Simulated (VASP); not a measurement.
Computed with PBEsol GGA, VASP's PBE PAW potentials (set 64) (plane waves; VASP 6.6.1).

A VASP calculation is set up with these files.

### INCAR
```
# general
SYSTEM  = Li2Se
PREC    = Accurate
ENCUT   = 400
LREAL   = .FALSE.
LASPH   = .TRUE.

# electronic loop
EDIFF   = 1E-6
NELM    = 100
ALGO    = Normal
LMAXMIX = 4

# smearing
ISMEAR  = 0
SIGMA   = 0.272

# functional
GGA     = PS

# ions
ISIF    = 2

# output
LWAVE   = .FALSE.
LCHARG  = .FALSE.

# other
LDIPOL  = .TRUE.
IDIPOL  = 3
DIPOL   = 0.5 0.5 0.487
```

File POSCAR:
```
Li2Se
1
    4.2735780000     0.0000000000     0.0000000000
   -4.2735780000     4.2735780000     0.0000000000
    0.0000000000     0.0000000000    19.4641020000
Li Se
4 2
Direct
  0.5000000000   0.5000000000   0.5382270000
  0.5000000000   0.0000000000   0.5382270000
  0.5000000000   0.0000000000   0.3853250000
  0.5000000000   0.5000000000   0.3853250000
  0.0000000000   0.0000000000   0.6146750000
  1.0000000000   0.5000000000   0.4617780000
```

**KPOINTS**
```
Automatic mesh
0
Gamma
11 11 1
0 0 0
```

POTCAR, in this order: Li_sv Se (PBE.64 set). Program: vasp_std.

The cell holds a wide vacuum, so values per volume refer to the whole cell.

Estimate the energy per atom (σ→0), largest force, band gap (on the k-mesh).

| Item | Result |
|---|---|
| energy per atom (σ→0) | -3.193 eV/atom |
| band gap (on the k-mesh) | none (metal, semimetal or under 0.01 eV) |
| largest force | 1.269 eV/Å |

File OSZICAR:
```
...
DAV:  17    -0.192493743855E+02   -0.20591E-04   -0.10550E-05   784   0.149E-02    0.336E-03
DAV:  18    -0.192493996831E+02   -0.25298E-04   -0.72012E-06   792   0.866E-03    0.282E-03
DAV:  19    -0.192494356937E+02   -0.36011E-04   -0.89561E-06   664   0.654E-03    0.372E-03
DAV:  20    -0.192494703295E+02   -0.34636E-04   -0.52392E-06   696   0.530E-03    0.149E-03
DAV:  21    -0.192494764965E+02   -0.61671E-05   -0.39140E-07   728   0.218E-03    0.147E-03
DAV:  22    -0.192494811576E+02   -0.46611E-05   -0.18663E-06   696   0.249E-03    0.144E-03
DAV:  23    -0.192494812909E+02   -0.13327E-06   -0.10061E-07   712   0.114E-03
   1 F= -.19249481E+02 E0= -.19158234E+02  d E =-.182496E+00
```

The cell is a thin, unrelaxed slab cut from antifluorite Li2Se, with vacuum. It is polar: one face ends in Se, the other in Li. The missing gap belongs to this slab, not to bulk Li2Se, which is an insulator.
